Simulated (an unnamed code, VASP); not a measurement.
# Zr3N2O2: VASP beside the unnamed code, part 2 of 2

Aim: how closely do two programs agree when they are given the same cell, functional and k mesh? Of the first pair: The structure shown is the start of the unnamed-code relaxation below; VASP solves that cell, so the two are compared at the walk's first step.

VASP 6.6.1 and the unnamed code.

So far: The starting structure; the unnamed code: relaxation, PBE; VASP: single point, PBE, start cell, pair 1.

## 3. VASP: single point, PBE, start cell, pair 1 (continued)

Level of this step: PBE; plane waves and PAW (O, Zr_sv, N) (VASP).

Numbers of over 12 decimals in the logs are rounded to 6 here.

OUTCAR, selected parts (step 3):

```text
ion  position               nearest neighbor table
   1  0.667  0.333  0.654-   3 2.13   3 2.13   3 2.13
   2  0.667  0.333  0.346-   5 2.13   5 2.13   5 2.13
   3  0.333  0.667  0.611-   1 2.13   1 2.13   1 2.13   6 2.25   6 2.25   6 2.25   4 3.06   4 3.06
                             4 3.06
   4  0.667  0.333  0.500-   7 2.25   6 2.25   6 2.25   7 2.25   7 2.25   6 2.25   3 3.06   5 3.06
                             5 3.06   3 3.06   3 3.06   5 3.06
   5  0.000  0.000  0.389-   2 2.13   2 2.13   2 2.13   7 2.25   7 2.25   7 2.25   4 3.06   4 3.06
                             4 3.06
   6  0.000  0.000  0.555-   3 2.25   3 2.25   4 2.25   4 2.25   3 2.25   4 2.25
   7  0.333  0.667  0.445-   5 2.25   5 2.25   4 2.25   4 2.25   5 2.25   4 2.25

  LATTYP: Found a hexagonal cell.
 ALAT       =     3.3000000000
 C/A-ratio  =     6.5757575758

 Subroutine GETGRP returns: Found 12 space group operations
 (whereof  6 operations were pure point group operations)

The static configuration has the point symmetry C_3v.
 The point group associated with its full space group is D_3d.

 Found     19 irreducible k-points:

   k-points           NKPTS =     19   k-points in BZ     NKDIM =     19   number of bands    NBANDS=     36

   dimension x,y,z NGX =    28 NGY =   28 NGZ =  162
   dimension x,y,z NGXF=    56 NGYF=   56 NGZF=  324

   ENCUT  =  520.0 eV  38.22 Ry    6.18 a.u.   6.14  6.14 40.35*2*pi/ulx,y,z

   NELECT =      58.0000    total number of electrons

 k-points in reciprocal lattice and weights: Automatic mesh
   0.00000000  0.00000000  0.00000000       0.007
   0.08333333  0.00000000  0.00000000       0.042
   0.16666667  0.00000000  0.00000000       0.042
   0.25000000  0.00000000  0.00000000       0.042
   0.33333333  0.00000000  0.00000000       0.042
   0.41666667  0.00000000  0.00000000       0.042
   0.50000000  0.00000000  0.00000000       0.021
   0.08333333  0.08333333  0.00000000       0.042
   0.16666667  0.08333333  0.00000000       0.083
[...]
0.33333333  0.25000000  0.00000000       0.083
   0.33333333  0.33333333  0.00000000       0.014

 average (electrostatic) potential at core
       1 -74.6938       2 -74.6938       3 -83.3312       4 -82.5478       5 -83.3312
       6 -68.2160       7 -68.2160

 E-fermi :   1.1749

 k-point     1 :       0.0000    0.0000    0.0000
  band No.  band energies     occupation
    ...
     26      -1.6619      2.00000
     27      -1.6619      2.00000
     28      -1.6133      2.00000
     29       0.8600      1.99633
     30       0.8600      1.99633
     31       1.9222      0.00000
     32       2.4751      0.00000
     33       2.4751      0.00000
     34       2.8081      0.00000
     35       4.4581      0.00000
    ...

 k-point     2 :       0.0833    0.0000    0.0000
  band No.  band energies     occupation
    ...
     26      -2.0849      2.00000
     27      -1.8648      2.00000
     28      -1.4930      2.00000
     29       0.9020      1.99151
     30       1.1294      1.42617
     31       1.7109      0.00004
     32       2.5790      0.00000
     33       2.6219      0.00000
     34       2.9533      0.00000
     35       4.5187      0.00000
    ...

 k-point     3 :       0.1667    0.0000    0.0000
  band No.  band energies     occupation
    ...
     25      -2.9853      2.00000
     26      -2.2911      2.00000
     27      -2.2177      2.00000
     28      -1.5749      2.00000
     29       0.5797      1.99999
     30       1.6742      0.00009
     31       1.9861      0.00000
     32       2.4225      0.00000
     33       2.9611      0.00000
     34       3.5514      0.00000
    ...

  Total        2.4042426      2.4042429     12.8939702      0.0000000      0.0000000      0.0000000
  in kB       18.8222096     18.8222118    100.9436432      0.0000000      0.0000000      0.0000000
  external PRESSURE =      46.1960215 kB  Pullay stress =       0.0000000 kB

  energy-cutoff  :      520.00
  volume of cell :      204.65
      direct lattice vectors                 reciprocal lattice vectors
     3.300000000  0.000000000  0.000000000     0.303030303  0.174954617  0.000000000
    -1.650000000  2.857884000  0.000000000     0.000000000  0.349909234  0.000000000
     0.000000000  0.000000000 21.700000000     0.000000000  0.000000000  0.046082949

 POSITION                                       TOTAL-FORCE (eV/Angst)
 -----------------------------------------------------------------------------------
      1.65000      0.95263     14.20000         0.000000     -0.000000      0.176083
      1.65000      0.95263      7.50000        -0.000000     -0.000000     -0.176083
     -0.00000      1.90526     13.25000        -0.000000      0.000000      2.132478
      1.65000      0.95263     10.85000        -0.000000     -0.000000      0.000000
      0.00000      0.00000      8.45000         0.000000     -0.000000     -2.132478
      0.00000      0.00000     12.05000        -0.000000      0.000000      0.656209
     -0.00000      1.90526      9.65000        -0.000000     -0.000000     -0.656209
 -----------------------------------------------------------------------------------
    total drift:                                0.000000     -0.000000      0.000005

  FREE ENERGIE OF THE ION-ELECTRON SYSTEM (eV)
  ---------------------------------------------------
  free  energy   TOTEN  =       -67.9461035840 eV

  energy  without entropy=      -67.9330443115  energy(sigma->0) =      -67.93957395

 total charge
# of ion       s       p       d       tot
------------------------------------------
    1        1.568   3.471   0.000   5.039
    2        1.568   3.471   0.000   5.039
    3        2.176   6.055   1.566   9.797
    4        2.178   6.046   1.808  10.032
    5        2.176   6.055   1.566   9.797
    6        1.250   2.514   0.000   3.764
    7        1.250   2.514   0.000   3.764
--------------------------------------------------
tot         12.166  30.125   4.940  47.232

[... 3 further parts left out ...]
```

## 4. Side by side

Known differences besides the potentials themselves: the cutoff is 420 eV in the unnamed code and 520 eV in VASP. Total energies have different zeros and are not compared.

Forces (eV/Å; atoms numbered as in POSCAR):

```csv
atom,"unnamed code x, y, z","VASP x, y, z"
O1,"0.000, 0.000, 0.155","0.000, 0.000, 0.176"
O2,"0.000, 0.000, -0.155","0.000, 0.000, -0.176"
Zr3,"0.000, 0.000, 2.125","0.000, 0.000, 2.132"
Zr4,"0.000, 0.000, 0.000","0.000, 0.000, 0.000"
Zr5,"0.000, 0.000, -2.125","0.000, 0.000, -2.132"
N6,"0.000, 0.000, 0.659","0.000, 0.000, 0.656"
N7,"0.000, 0.000, -0.659","0.000, 0.000, -0.656"
```

The forces differ by 7.0 meV/Å r.m.s., which is 1.0 % of the r.m.s. force of 0.691 eV/Å (both taken over all components). Where the cell holds vacuum, a pressure given here is an average over it and none of the material.

## 5. The unnamed code: relaxation, PBE

This run makes the geometry at which the two programs are then compared.

The structure compared here is the end of the unnamed-code relaxation.

This is the run of step 2 again, met here at its other cell.

## 6. VASP: single point, PBE, cell relaxed in part, pair 2

The same cell, functional, mesh and smearing now go to VASP, with its own data sets.

The input, INCAR:

```
SYSTEM = Zr3N2O2
PREC = Accurate
ENCUT = 600
EDIFF = 1E-06
NELM = 120
ISMEAR = -1
SIGMA = 0.05
LREAL = .FALSE.
ALGO = Normal
GGA = PE
NBANDS = 36
LASPH = .TRUE.
LORBIT = 11
LWAVE = .FALSE.
LCHARG = .FALSE.
ISIF = 2
GGA_COMPAT = .FALSE.
KPAR = 2
```

The input, POSCAR:

```
Zr3N2O2
1.0
    3.2621865911      0.0000000000      0.0000000000
   -1.6310932955      2.8251364598      0.0000000000
    0.0000000000      0.0000000000     21.7000000000
O Zr N
2 3 2
Direct
    0.6666666667      0.3333333333      0.6672533227
    0.6666666667      0.3333333333      0.3327466773
    0.3333333333      0.6666666667      0.6228797502
    0.6666666667      0.3333333333      0.5000000000
    0.0000000000      0.0000000000      0.3771202498
    0.0000000000      0.0000000000      0.5639348206
    0.3333333333      0.6666666667      0.4360651794
```

The input, KPOINTS:

```
Automatic mesh
0
Gamma
12 12 1
0 0 0
```

PAW data sets: O, Zr_sv and N (PBE family, release 64).

Run with:

```sh
> mpirun -np 2 vasp_std
```

Output:

```text
[... set-up lines as in an earlier step ...]
 entering main loop
       N       E                     dE             d eps       ncg     rms          rms(c)
DAV:   1     0.681960836182E+03    0.68196E+03   -0.32621E+04  1480   0.164E+03
DAV:   2    -0.136527105991E+02   -0.69561E+03   -0.68384E+03  1772   0.453E+02
DAV:   3    -0.759755605499E+02   -0.62323E+02   -0.61904E+02  1864   0.125E+02
DAV:   4    -0.813127408996E+02   -0.53372E+01   -0.53301E+01  2488   0.315E+01
[...]
DAV:  22    -0.686285758101E+02   -0.55703E-05   -0.24535E-07  1000   0.147E-03    0.210E-04
DAV:  23    -0.686285771113E+02   -0.13012E-05   -0.88843E-08   888   0.832E-04    0.776E-05
DAV:  24    -0.686285774286E+02   -0.31725E-06   -0.36999E-08   864   0.490E-04
   1 F= -.68628577E+02 E0= -.68621596E+02  d E =-.139637E-01
```

From OUTCAR (step 6):

```text
  Total        0.1051215      0.1051215     -0.0047578      0.0000000     -0.0000000      0.0000000
  in kB        0.8421592      0.8421592     -0.0381158      0.0000000     -0.0000000      0.0000000
  external PRESSURE =       0.5487342 kB  Pullay stress =       0.0000000 kB

 POSITION                                       TOTAL-FORCE (eV/Angst)
 -----------------------------------------------------------------------------------
      1.63109      0.94171     14.47940         0.000000     -0.000000      0.022845
      1.63109      0.94171      7.22060         0.000000      0.000000     -0.022845
     -0.00000      1.88342     13.51649         0.000000      0.000000      0.001505
      1.63109      0.94171     10.85000        -0.000000      0.000000     -0.000000
      0.00000      0.00000      8.18351        -0.000000     -0.000000     -0.001505
      0.00000      0.00000     12.23739         0.000000      0.000000     -0.005689
     -0.00000      1.88342      9.46261        -0.000000      0.000000      0.005689
 -----------------------------------------------------------------------------------
    total drift:                               -0.000001      0.000000      0.000007

  FREE ENERGIE OF THE ION-ELECTRON SYSTEM (eV)
  ---------------------------------------------------
  free  energy   TOTEN  =       -68.6285774286 eV

  energy  without entropy=      -68.6146137065  energy(sigma->0) =      -68.62159557

[... 1 part as in an earlier step ...]

[... 2 further parts left out ...]
[key lines of the parts left out:]
E-fermi :   1.7969
```

## 7. Side by side

What differs besides the data sets and the points named for the pairs above, as far as they apply: the cutoff is 420 eV in the unnamed code and 600 eV in VASP; the unnamed code's pressure holds a Pulay correction, VASP's none. Total energies have different zeros and are not compared.

The two programs side by side:

```csv
quantity,unnamed code,VASP,difference
pressure (GPa),0.00,0.05,-0.06
```

The largest component of a force difference here is 23 meV/Å. Where the cell holds vacuum, a pressure given here is an average over it and none of the material.

## 8. What came out

```
r.m.s. force difference (single point, PBE, start cell, pair 1)           : 1.0 % of the r.m.s. force
difference in pressure (single point, PBE, cell relaxed in part, pair 2)  : -0.059 GPa
r.m.s. force difference (single point, PBE, cell relaxed in part, pair 2) : 7.4 meV/Å
```

The r.m.s. force difference is 7.4 meV/Å (single point, PBE, cell relaxed in part, pair 2), within the 12 meV/Å picked in this series as the mark of a large difference. How closely two codes agree says nothing of how well the functional describes the real material.

[Lines on the potential files, build, host, timing and source positions are cut from VASP's logs without a mark.]

[Logs are printed without paths, hosts, clocks, repeated set-up lines and the standing remarks that a program may print on its own settings, such as how far it seeks lower states.]

[Hosts, paths, dates, database ids (printed as entryN), source tags and the programs' standing remarks are cut or masked in the printed files.]

[VASP runs that did not converge can be left out without a line of their own.]
